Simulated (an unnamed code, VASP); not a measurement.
# Cross-check of Si125GeC22 (amorphous Si0.85C0.15) between VASP and the unnamed code, part 2 of 2

Aim: how closely do two programs agree when they are given the same cell, functional and k mesh? Of the first pair: The structure shown is the start of the unnamed-code relaxation below; VASP solves that cell, so the two are compared at the walk's first step.

VASP 6.6.1 and the unnamed code.

So far. Step 3 (VASP: single point, PBE, start cell, pair 1): The run ends at a pressure of 1.89 GPa, with forces up to 0.59 eV/Å.

### 4. Differences

Known differences besides the potentials themselves: the cutoff is 420 eV in the unnamed code and 520 eV in VASP (PREC = Accurate, projectors in real space). Total energies have different zeros and are not compared.

Forces on 9 of the 148 atoms, those with the largest forces and the largest differences (eV/Å; atoms numbered as in POSCAR):

```csv
atom,"unnamed code x, y, z","VASP x, y, z"
Si6,"0.092, -0.498, 0.296","0.089, -0.498, 0.297"
Si10,"0.435, -0.039, -0.231","0.429, -0.043, -0.238"
Si34,"-0.397, -0.072, -0.362","-0.392, -0.071, -0.362"
Si37,"0.033, 0.019, -0.053","0.040, 0.019, -0.058"
Si114,"-0.049, 0.279, 0.465","-0.048, 0.280, 0.458"
Ge126,"-0.113, 0.349, -0.065","-0.118, 0.346, -0.064"
C128,"-0.003, 0.001, 0.004","0.006, 0.043, -0.038"
C129,"0.004, -0.035, 0.030","0.042, -0.036, 0.005"
C132,"-0.026, 0.026, -0.006","-0.048, -0.010, -0.038"
```

The forces differ by 7.1 meV/Å r.m.s., which is 13.0 % of the r.m.s. force of 0.055 eV/Å (both taken over all components).

### 5. The unnamed code: relaxation, PBE

This run makes the geometry at which the two programs are then compared.

The structure compared here is the end of the unnamed-code relaxation.

This is the run of step 2 again, met here at its other cell.

### 6. VASP: single point, PBE, relaxed atoms in a fixed cell, pair 2

The same cell, functional, mesh and smearing now go to VASP, with its own data sets.

INCAR reads:

```
SYSTEM = Si125GeC22
PREC = Accurate
ENCUT = 520
EDIFF = 1E-06
NELM = 120
ISMEAR = 0
SIGMA = 0.025
LREAL = Auto
ALGO = Normal
GGA = PE
NBANDS = 404
LORBIT = 11
LWAVE = .FALSE.
LCHARG = .FALSE.
ISIF = 2
LASPH = .TRUE.
GGA_COMPAT = .FALSE.
EFERMI = MIDGAP
```

POSCAR reads:

```
Si125GeC22
1.0
   13.5152000000      0.0000000000      0.0000000000
    0.0000000000     13.5152000000      0.0000000000
    0.0000000000      0.0000000000     13.5152000000
Si Ge C
125 1 22
Direct
    0.5557400000      0.1741200000      0.9741000000
    0.1776400000      0.9879200000      0.3103500000
[... 2 atom lines left out ...]
    0.3364200000      0.0364200000      0.8473900000
    0.3942100000      0.2265700000      0.0645400000
[... 3 atom lines left out ...]
    0.5257300000      0.3727600000      0.8920500000
    0.0853600000      0.2924800000      0.9274700000
[... 1 atom line left out ...]
    0.9929400000      0.4317900000      0.8883300000
[... 1 atom line left out ...]
    0.6281500000      0.0979100000      0.8213200000
[... 2 atom lines left out ...]
    0.6363300000      0.4942900000      0.0903100000
[... 1 atom line left out ...]
    0.1077800000      0.3175300000      0.0972600000
[... 1 atom line left out ...]
    0.3775300000      0.6214900000      0.0760100000
[... 1 atom line left out ...]
    0.4186900000      0.5987400000      0.3201100000
[... 1 atom line left out ...]
    0.4910600000      0.4862500000      0.5986600000
[... 4 atom lines left out ...]
    0.4802000000      0.4510900000      0.2442500000
[... 2 atom lines left out ...]
    0.2323000000      0.3510200000      0.8670000000
[... 2 atom lines left out ...]
    0.4180200000      0.4259600000      0.7446800000
[... 10 atom lines left out ...]
    0.6398100000      0.3181500000      0.0396900000
[... 3 atom lines left out ...]
    0.5347000000      0.6357800000      0.9987800000
    0.2761800000      0.6552500000      0.9445700000
    0.3383000000      0.7100500000      0.2167600000
[... 1 atom line left out ...]
    0.0801300000      0.1340200000      0.8482700000
    0.5367300000      0.2363800000      0.6453900000
    0.6070100000      0.5992200000      0.8057100000
[... 6 atom lines left out ...]
    0.1732200000      0.4674700000      0.1663600000
    0.2722100000      0.2710800000      0.3147900000
[... 1 atom line left out ...]
    0.6040600000      0.4363300000      0.7532400000
[... 2 atom lines left out ...]
    0.5189900000      0.2656300000      0.1785300000
[... 6 atom lines left out ...]
    0.5768300000      0.0279500000      0.0708200000
[... 5 atom lines left out ...]
    0.2403600000      0.2231400000      0.1536700000
[... 2 atom lines left out ...]
    0.0819500000      0.6000200000      0.1005400000
    0.4306000000      0.3345300000      0.3648900000
[... 3 atom lines left out ...]
    0.2186700000      0.0578300000      0.1071800000
    0.2250000000      0.1279400000      0.7587700000
[... 7 atom lines left out ...]
    0.7593600000      0.3126500000      0.9064600000
[... 3 atom lines left out ...]
    0.3199700000      0.2735600000      0.7431100000
[... 5 atom lines left out ...]
    0.1181200000      0.5726300000      0.9272400000
[... 2 atom lines left out ...]
    0.3476100000      0.4638700000      0.1291000000
[... 1 atom line left out ...]
    0.3596200000      0.0644900000      0.0116700000
[... 2 atom lines left out ...]
    0.2020600000      0.4978300000      0.7877600000
    0.4771300000      0.2249400000      0.8155000000
[... 2 atom lines left out ...]
    0.5298200000      0.0979600000      0.2241700000
[... 2 atom lines left out ...]
    0.3672100000      0.3782200000      0.9757800000
[... 3 atom lines left out ...]
    0.3746400000      0.6008300000      0.8510100000
[... 1 atom line left out ...]
    0.3369800000      0.5308300000      0.7867400000
    0.6242400000      0.4782900000      0.2397400000
[... 8 atom lines left out ...]
    0.4807700000      0.6299400000      0.8648100000
[... 5 atom lines left out ...]
    0.9836900000      0.2775300000      0.1479100000
```

KPOINTS reads:

```
Automatic mesh
0
Gamma
1 1 1
0 0 0
```

The projector-augmented-wave data sets are Si, Ge_d and C (PBE family, release 64).

Started as:

```
$ export OMP_NUM_THREADS=3
$ mpirun -np 1 vasp_gam
```

Numbers of over 12 decimals in the logs are rounded to 6 here.

What it wrote:

```text
[... set-up lines as in an earlier step ...]
 entering main loop
       N       E                     dE             d eps       ncg     rms          rms(c)
DAV:   1     0.368215411708E+04    0.36822E+04   -0.26811E+05   808   0.143E+03
DAV:   2    -0.288494962764E+03   -0.39706E+04   -0.36940E+04   984   0.263E+02
DAV:   3    -0.842737813780E+03   -0.55424E+03   -0.52915E+03   996   0.108E+02
DAV:   4    -0.876143666951E+03   -0.33406E+02   -0.32777E+02  1000   0.290E+01
[...]
DAV:  16    -0.833858230370E+03    0.24511E-05   -0.10958E-04  1040   0.185E-02    0.234E-02
DAV:  17    -0.833858243270E+03   -0.12900E-04   -0.11500E-04  1024   0.132E-02    0.113E-02
DAV:  18    -0.833858242989E+03    0.28174E-06   -0.97452E-06   944   0.550E-03
   1 F= -.83385824E+03 E0= -.83385824E+03  d E =-.276779E-05
```

Hardware: 1 × NVIDIA H100 80GB HBM3 (shared with other runs) with 1 MPI rank × 3 threads of AMD EPYC 7R13 (Zen 3), shared host.

Parts of OUTCAR (step 6):

```text
  Total        3.3280418     41.7252309     40.3244789    -21.4151493    -10.0930562     -9.8249037
  in kB        2.1598914     27.0795785     26.1704937    -13.8983824     -6.5503702     -6.3763398
  external PRESSURE =      18.4699879 kB  Pullay stress =       0.0000000 kB

 POSITION                                       TOTAL-FORCE (eV/Angst)
 -----------------------------------------------------------------------------------
      7.51094      2.35327     13.16516         0.000900      0.004795     -0.003407
      2.40084     13.35194      4.19444         0.001144      0.002783      0.001581
[...]
9.75919     11.70430      1.02891        -0.002838     -0.008614      0.004203
     11.01921      1.03175      2.02147         0.011283     -0.005359     -0.003095
      0.68522     12.15219      0.93958        -0.017802      0.007919     -0.007965
      4.27324      1.88780      6.96317        -0.002681     -0.004404     -0.002968
      6.39404     11.10409      2.21095         0.004365      0.017738     -0.005851
      7.79597      0.37775      0.95715        -0.001630      0.008100      0.005708
      8.24197      5.01481      7.43025        -0.004020      0.001102      0.000992
      7.28942      9.07978      5.72571        -0.006517      0.003432     -0.000843
      6.99763     11.76025     11.90094         0.001087     -0.001192      0.002506
     11.40021      3.16296      4.76532         0.003566      0.000513      0.001117
     10.21952      0.50560     12.58603         0.003625     -0.000793     -0.001889
[...]
-----------------------------------------------------------------------------------
    total drift:                                0.025296      0.021834     -0.004531

  FREE ENERGIE OF THE ION-ELECTRON SYSTEM (eV)
  ---------------------------------------------------
  free  energy   TOTEN  =      -833.8582429887 eV

  energy  without entropy=     -833.8582402209  energy(sigma->0) =     -833.85824160

[... 2 parts as in an earlier step ...]

[... 1 further part left out ...]
[key lines of the parts left out:]
E-fermi :   7.0692
```

The run ends at a pressure of 1.85 GPa, with forces up to 0.057 eV/Å.

### 7. Comparison

The two programs side by side:

```csv
quantity,unnamed code,VASP,difference
gap on the k mesh (eV),0.151,0.152,-0.001
```

The largest component of a force difference here is 41 meV/Å. A gap on the mesh is an upper bound, since the band edges may lie between its points.

### 8. Outcome

* r.m.s. force difference (single point, PBE, start cell, pair 1): 7.1 meV/Å
* difference in gap on the k mesh (single point, PBE, relaxed atoms in a fixed cell, pair 2): -5.7e-4 eV
* r.m.s. force difference (single point, PBE, relaxed atoms in a fixed cell, pair 2): 7.0 meV/Å

What this shows: The r.m.s. force difference is 7.1 meV/Å (single point, PBE, start cell, pair 1), within the 12 meV/Å picked in this series as the mark of a large difference. How closely two codes agree says nothing of how well the functional describes the real material.

[Lines on the potential files, build, host, timing and source positions are cut from VASP's logs without a mark.]

[Logs are printed without paths, hosts, clocks, repeated set-up lines and the standing remarks that a program may print on its own settings, such as how far it seeks lower states.]

[Hosts, paths, dates, database ids (printed as entryN), source tags and the programs' standing remarks are cut or masked in the printed files.]

[VASP runs that did not converge can be left out without a line of their own.]
